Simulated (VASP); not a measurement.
# Al2BiSb (P-4m2) in VASP: a series of runs

The runs below take Al2BiSb through single point, with PBE, r2SCAN, HSE06.

Everything below comes from runs of VASP 6.6.1. Logs are shortened: lines on timing, memory, paths and dates and some standing lists are left out, and cuts for length are marked.

### Step 1. The cell of the first run

It takes space group P-4m2 (No. 115, tetragonal). Conventional cell: a = 4.435 Å, b = 4.435 Å, c = 6.261 Å, α = 90.00°, β = 90.00°, γ = 90.00°. Sb (site symmetry -4m2) has 4 Al at 2.69 Å within 3.5 Å. Al (site symmetry 2mm) has 2 Sb at 2.69 Å and 2 Bi at 2.74 Å within 3.5 Å. Within 3.6 Å of Bi (site symmetry -4m2) lie 4 Al at 2.74 Å.

### Step 2. Single point, PBE

INCAR reads:

```
PREC = Accurate ; ENCUT = 520
EDIFF = 1E-6 ; ISMEAR = 0
SIGMA = 0.01 ; LREAL = False
LASPH = True ; NELM = 100
ALGO = Normal ; ISIF = 2
LWAVE = False ; LCHARG = True
GGA = PE ; LELF = True
LVHAR = True ; NBANDS = 21
```

KPOINTS reads:

```
Automatic mesh
0
Gamma
  4 4 2
```

POSCAR reads:

```
Al2BiSb
1.0
    4.4350566627      0.0000000000      0.0000000000
    0.0000000000      4.4350566627      0.0000000000
    0.0000000000      0.0000000000      6.2613654860
Sb Al Bi
1 2 1
Direct
    0.0000000000      0.0000000000      0.0000000000
    0.0000000000      0.5000000000      0.7565880017
    0.5000000000      0.0000000000      0.2434119983
    0.5000000000      0.5000000000      0.5000000000
```

Potentials or basis: VASP PAW PBE potentials, release 64 (Sb, Al, Bi_d).

On the command line:

```sh
$ cat potpaw_PBE.64/Sb/POTCAR potpaw_PBE.64/Al/POTCAR potpaw_PBE.64/Bi_d/POTCAR > POTCAR
$ mpirun -np 1 vasp_std > vasp.out
```

OUTCAR:

```text
PREC = Accurate
   ENCUT = 520
   EDIFF = 1E-6
   ISMEAR = 0
   LREAL = False
   LASPH = True
   NELM = 100
   ISIF = 2
   GGA = PE

 ion  position               nearest neighbor table
   1  0.000  0.000  0.000-   2 2.69   3 2.69   2 2.69   3 2.69
   2  0.000  0.500  0.757-   1 2.69   1 2.69   4 2.74   4 2.74
   3  0.500  0.000  0.243-   1 2.69   1 2.69   4 2.74   4 2.74
   4  0.500  0.500  0.500-   2 2.74   3 2.74   3 2.74   2 2.74

  LATTYP: Found a simple tetragonal cell.
 ALAT       =     4.4350566627
 C/A-ratio  =     1.4117892875

  Lattice vectors:

 A1 = (   4.4350566627,   0.0000000000,   0.0000000000)
 A2 = (   0.0000000000,   4.4350566627,   0.0000000000)
 A3 = (   0.0000000000,   0.0000000000,   6.2613654860)

Analysis of symmetry for initial positions (statically):
=====================================================================
 Subroutine PRICEL returns:
 Original cell was already a primitive cell.

 Routine SETGRP: Setting up the symmetry group for a
 simple tetragonal supercell.

 Subroutine GETGRP returns: Found  8 space group operations
 (whereof  8 operations were pure point group operations)
 out of a pool of 16 trial point group operations.

The static configuration has the point symmetry D_2d.

Analysis of symmetry for dynamics (positions and initial velocities):
=====================================================================
 Subroutine PRICEL returns:
 Original cell was already a primitive cell.

 Routine SETGRP: Setting up the symmetry group for a
 simple tetragonal supercell.

 Subroutine GETGRP returns: Found  8 space group operations
 (whereof  8 operations were pure point group operations)
 out of a pool of 16 trial point group operations.

The dynamic configuration has the point symmetry D_2d.

 Subroutine INISYM returns: Found  8 space group operations
 (whereof  8 operations are pure point group operations),
 and found     1 'primitive' translations

----------------------------------------------------------------------------------------

                                     Primitive cell

  volume of cell :     123.1594

  direct lattice vectors                    reciprocal lattice vectors
     4.435056663  0.000000000  0.000000000     0.225476262  0.000000000  0.000000000
     0.000000000  4.435056663  0.000000000     0.000000000  0.225476262  0.000000000
     0.000000000  0.000000000  6.261365486     0.000000000  0.000000000  0.159709572

  length of vectors
     4.435056663  4.435056663  6.261365486     0.225476262  0.225476262  0.159709572

  position of ions in fractional coordinates (direct lattice)
     0.000000000  0.000000000  0.000000000
     0.000000000  0.500000000  0.756588002
     0.500000000  0.000000000  0.243411998
     0.500000000  0.500000000  0.500000000

  ion indices of the primitive-cell ions
   primitive index   ion index
                 1           1
                 2           2
                 3           3
                 4           4

----------------------------------------------------------------------------------------

 KPOINTS: Automatic mesh

Automatic generation of k-mesh.
 Grid dimensions read from file:
 generate k-points for:    4    4    2

 Generating k-lattice:

  Cartesian coordinates                     Fractional coordinates (reciprocal lattice)
     0.056369066  0.000000000  0.000000000     0.250000000  0.000000000  0.000000000
     0.000000000  0.056369066  0.000000000     0.000000000  0.250000000  0.000000000
     0.000000000  0.000000000  0.079854786     0.000000000  0.000000000  0.500000000

  Length of vectors
     0.056369066  0.056369066  0.079854786

  Shift w.r.t. Gamma in fractional coordinates (k-lattice)
     0.000000000  0.000000000  0.000000000

 Subroutine IBZKPT returns following result:
 ===========================================

 Found     12 irreducible k-points:

 Following reciprocal coordinates:
            Coordinates               Weight
  0.000000  0.000000  0.000000      1.000000
  0.250000  0.000000  0.000000      4.000000
  0.500000  0.000000  0.000000      2.000000
  0.250000  0.250000  0.000000      4.000000
  0.500000  0.250000  0.000000      4.000000
  0.500000  0.500000  0.000000      1.000000
  0.000000  0.000000  0.500000      1.000000
  0.250000  0.000000  0.500000      4.000000
  0.500000  0.000000  0.500000      2.000000
  0.250000  0.250000  0.500000      4.000000
  0.500000  0.250000  0.500000      4.000000
  0.500000  0.500000  0.500000      1.000000
   k-points           NKPTS =     12   k-points in BZ     NKDIM =     12   number of bands    NBANDS=     21
   number of dos      NEDOS =    301   number of ions     NIONS =      4
   total plane-waves  NPLWV =  62208
   dimension x,y,z NGX =    36 NGY =   36 NGZ =   48
   dimension x,y,z NGXF=    72 NGYF=   72 NGZF=   96
   ions per type =               1   2   1
   NGX,Y,Z   is equivalent  to a cutoff of  13.49, 13.49, 12.74 a.u.
   NGXF,Y,Z  is equivalent  to a cutoff of  26.99, 26.99, 25.49 a.u.
 SYSTEM =  unknown system
   PREC   = accura    normal or accurate (medium, high low for compatibility)
   ISTART =      0    job   : 0-new  1-cont  2-samecut
   ICHARG =      2    charge: 1-file 2-atom 10-const
   ISPIN  =      1    spin polarized calculation?
   LNONCOLLINEAR =      F non collinear calculations
   LSORBIT =      F    spin-orbit coupling
   LASPH  =      T    aspherical Exc in radial PAW
   ENCUT  =  520.0 eV  38.22 Ry    6.18 a.u.   8.25  8.25 11.64*2*pi/ulx,y,z
   NELM   =    100;   NELMIN=  2; NELMDL= -5     # of ELM steps
   EDIFF  = 0.1E-05   stopping-criterion for ELM
   LREAL  =      F    real-space projection
   EDIFFG = 0.1E-04   stopping-criterion for IOM
   NSW    =      0    number of steps for IOM
   IBRION =     -1    ionic relax: 0-MD 1-quasi-New 2-CG
   NFREE  =      0    steps in history (QN), initial steepest desc. (CG)
   ISIF   =      2    stress and relaxation
   ISYM   =      2    0-nonsym 1-usesym 2-fastsym
   POTIM  = 0.5000    time-step for ionic-motion
   TEBEG  =    0.0;   TEEND  =   0.0 temperature during run
   PSTRESS=    0.0 pullay stress
   NELECT =      26.0000    total number of electrons
   NUPDOWN=      -1.0000    fix difference up-down
   EMIN   =  10.00;   EMAX   =-10.00  energy-range for DOS
   EFERMI =   0.00;   METHOD = LEGACY
   ISMEAR =     0;   SIGMA  =   0.01  broadening in eV -4-tet -1-fermi 0-gaus
   EFERMI_NEDOS =   21; number of points for ismear=-14 and -15
   IALGO  =     38    algorithm
   IMIX   =      4    mixing-type and parameters
     AMIX     =   0.40;   BMIX     =  1.00
     AMIX_MAG =   1.60;   BMIX_MAG =  1.00
  volume/ion in A,a.u.               =      30.79       207.78
  Fermi-wavevector in a.u.,A,eV,Ry     =   0.974788  1.842082 12.928413  0.950212
  Thomas-Fermi vector in A             =   2.105276
   LORBIT       =      0    0 simple, 1 ext, 2 COOP (PROOUT), +10 PAW based schemes
   GGA     = PE    functional components
   LHFCALC =     F    Hartree Fock is set to
   AEXX    =    0.0000 exact exchange contribution
   IVDW    =     0    specifies the selected vdW correction
   LEPSILON=     F    determine dielectric tensor
   LRPA    =     F    only Hartree local field effects (RPA)
 non-spin polarized calculation
 Gauss-broadening in eV      SIGMA  =   0.01
  energy-cutoff  :      520.00
  volume of cell :      123.16
 maximum number of plane-waves:      3352
 NGX is ok and might be reduce to    36
   NGX = 17   NGY = 17   NGZ = 23

 number of electron      25.9999995 magnetization

 Free energy of the ion-electron system (eV)
  ---------------------------------------------------
  ext. energy  EPLUGINS =         0.00000000
  ---------------------------------------------------
  free energy    TOTEN  =       -15.56544622 eV

  energy without entropy =      -15.56544622  energy(sigma->0) =      -15.56544622

 E-fermi :   4.7317     XC(G=0):  -8.5843

 val. band max:        4.6617948645   @ k =   0.0000   0.0000   0.0000
 cond. band min:       5.1652536343   @ k =   0.0000   0.0000   0.0000
 fundamental gap:      0.5034587698
 Fermi energy:         4.7316661602

 k-point     1 :       0.0000    0.0000    0.0000
  band No.  band energies     occupation
      1     -17.3876      2.00000
      2     -17.3831      2.00000
      3     -17.3831      2.00000
      4     -17.3584      2.00000
      5     -17.3385      2.00000
      6      -6.7207      2.00000
[... 13 lines left out ...]
     20      10.6762      0.00000
     21      12.2939      0.00000

 k-point     2 :       0.2500    0.0000    0.0000
  band No.  band energies     occupation
      1     -17.3862      2.00000
      2     -17.3830      2.00000
      3     -17.3816      2.00000
      4     -17.3561      2.00000
      5     -17.3402      2.00000
      6      -6.4444      2.00000
[... 13 lines left out ...]
     20      10.8355      0.00000
     21      11.0649      0.00000

 k-point     3 :       0.5000    0.0000    0.0000
  band No.  band energies     occupation
      1     -17.3883      2.00000
      2     -17.3828      2.00000
      3     -17.3773      2.00000
      4     -17.3528      2.00000
      5     -17.3419      2.00000
      6      -6.0543      2.00000
[... 13 lines left out ...]
     20       9.7056      0.00000
     21       9.7575      0.00000
[... 169 lines left out ...]
 k-point    11 :       0.5000    0.2500    0.5000
  band No.  band energies     occupation
      1     -17.3882      2.00000
      2     -17.3856      2.00000
      3     -17.3700      2.00000
      4     -17.3519      2.00000
      5     -17.3438      2.00000
      6      -5.8226      2.00000
[... 13 lines left out ...]
     20      10.8693      0.00000
     21      10.9735      0.00000

 k-point    12 :       0.5000    0.5000    0.5000
  band No.  band energies     occupation
      1     -17.3880      2.00000
      2     -17.3880      2.00000
      3     -17.3634      2.00000
      4     -17.3505      2.00000
      5     -17.3456      2.00000
      6      -5.6002      2.00000
[... 13 lines left out ...]
     20       9.3797      0.00000
     21       9.3797      0.00000

------------------------ aborting loop because EDIFF is reached ----------------------------------------

  FORCE on cell =-STRESS in cart. coord.  units (eV):
  Direction    XX          YY          ZZ          XY          YZ          ZX
  --------------------------------------------------------------------------------------
  -------------------------------------------------------------------------------------
  Total        1.2126253      1.2126253      0.6195085      0.0000000      0.0000000      0.0000000
  in kB       15.7750163     15.7750163      8.0591726      0.0000000      0.0000000      0.0000000
  external PRESSURE =      13.2030684 kB  Pullay stress =       0.0000000 kB

 VOLUME and BASIS-vectors are now :
 -----------------------------------------------------------------------------
  energy-cutoff  :      520.00
  volume of cell :      123.16
      direct lattice vectors                 reciprocal lattice vectors
     4.435056663  0.000000000  0.000000000     0.225476262  0.000000000  0.000000000
     0.000000000  4.435056663  0.000000000     0.000000000  0.225476262  0.000000000
     0.000000000  0.000000000  6.261365486     0.000000000  0.000000000  0.159709572

 POSITION                                       TOTAL-FORCE (eV/Angst)
 -----------------------------------------------------------------------------------
      0.00000      0.00000      0.00000        -0.000000     -0.000000      0.000000
      0.00000      2.21753      4.73727        -0.000000     -0.000000     -0.002889
      2.21753      0.00000      1.52409        -0.000000      0.000000      0.002889
      2.21753      2.21753      3.13068         0.000000     -0.000000      0.000000
 -----------------------------------------------------------------------------------
    total drift:                                0.000000      0.000000      0.000000

  FREE ENERGIE OF THE ION-ELECTRON SYSTEM (eV)
  ---------------------------------------------------
  free  energy   TOTEN  =       -15.5654462180 eV

  energy  without entropy=      -15.5654462180  energy(sigma->0) =      -15.56544622
```

It took 52 s on 1 thread of Intel Xeon 8259CL, shared host; peak memory 0.25 GiB.

What came out:

```
Free energy            : -15.5654 eV
Pressure               : 1.3 GPa
Band gap on the k mesh : 0.50 eV
```

Forces on the atoms (eV/Å):
```
Sb   0.000  0.000  0.000
Al   0.000  0.000 -0.003
Al   0.000  0.000  0.003
Bi   0.000  0.000  0.000
```

Levels at points of the mesh, in eV from the valence-band top:
| k point | band 9 | band 10 | band 11 | band 12 | band 13 | band 14 | band 15 | band 16 | band 17 | band 18 |
| --- | --- | --- | --- | --- | --- | --- | --- | --- | --- | --- |
| (0.00, 0.00, 0.00) | -2.22 | -2.22 | -0.02 | 0.00 | 0.00 | 0.50 | 1.11 | 1.34 | 2.97 | 2.97 |
| (0.50, 0.00, 0.00) | -4.48 | -2.78 | -2.77 | -1.23 | -0.78 | 2.13 | 2.34 | 4.40 | 4.46 | 4.54 |
| (0.50, 0.50, 0.00) | -5.51 | -2.30 | -2.18 | -2.18 | -2.07 | 0.86 | 1.35 | 1.39 | 1.39 | 8.16 |
| (0.00, 0.00, 0.50) | -3.25 | -1.61 | -1.61 | -1.20 | -1.20 | 1.45 | 1.73 | 2.72 | 2.84 | 5.29 |
| (0.50, 0.00, 0.50) | -5.30 | -1.19 | -0.96 | -0.90 | -0.70 | 0.68 | 1.04 | 3.49 | 3.58 | 3.70 |
| (0.50, 0.50, 0.50) | -5.30 | -2.99 | -2.99 | -2.73 | -2.65 | 3.85 | 3.99 | 4.01 | 4.21 | 4.21 |

Caveat: the k points lie up to 0.50 Å⁻¹ apart; spin-orbit coupling is left out, which moves the levels of the heavy elements.

(Continued in part 2 of 2.)
